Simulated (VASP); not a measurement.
Input:

```xyz
5
Lattice="2.8007 1.6170 2.2900 -2.8007 1.6170 2.2900 0.0000 -3.2340 2.2900" Properties=species:S:1:pos:R:3 pbc="T T T"
Ba     0.0000     0.0000     6.8612
Ti     0.0000     0.0000     3.4904
O     -1.3870     0.8008     4.4983
O      0.0000    -1.6015     4.4983
O      1.3870     0.8008     4.4983
```

Level of theory: LDA (Ceperley-Alder, Perdew-Zunger), VASP's LDA PAW potentials (set 64) (plane waves; VASP). Run with 520 eV cut-off, 6×6×6 Γ-centred mesh, tetrahedra with Blöchl corrections, potentials Ba_sv Ti_sv O.

Unless said otherwise, spin-orbit coupling is left out, though it shifts the bands of the heavy elements here.

**Question.** Tabulate the total density of states (states/eV per cell) against energy (eV; zero at the valence-band maximum or, without a gap, the Fermi level).

**Answer.** 
```
E (eV) | DOS (states/eV)
    -9.96 | ####################### 5.49
    -9.36 | ################ 3.83
    -8.64 |  0.00
    -8.04 |  0.00
    -7.32 |  0.00
    -6.72 |  0.00
    -6.12 |  0.00
    -5.40 |  0.00
    -4.80 |  0.00
    -4.20 | ############ 2.91
    -3.48 | ##################### 5.12
    -2.88 | ########################### 6.51
    -2.28 | ################## 4.41
    -1.56 | ######## 1.81
    -0.96 | ############################## 7.23
    -0.24 | ########### 2.76
     0.36 |  0.00
     0.96 |  0.00
     1.68 |  0.00
     2.28 | ## 0.51
     3.00 | ######## 1.98
     3.60 | ###################### 5.40
     4.20 | ######## 1.86
     4.92 | ##### 1.09
     5.52 | ##### 1.20
```
Within 2 eV below the valence-band maximum the largest weight inside VASP's projection spheres is O p.

The structure comes from a computed database's BaTiO3 entry (R3m); how it stands against other phases isn't given here. It was relaxed first, which changed the volume by -5 %.
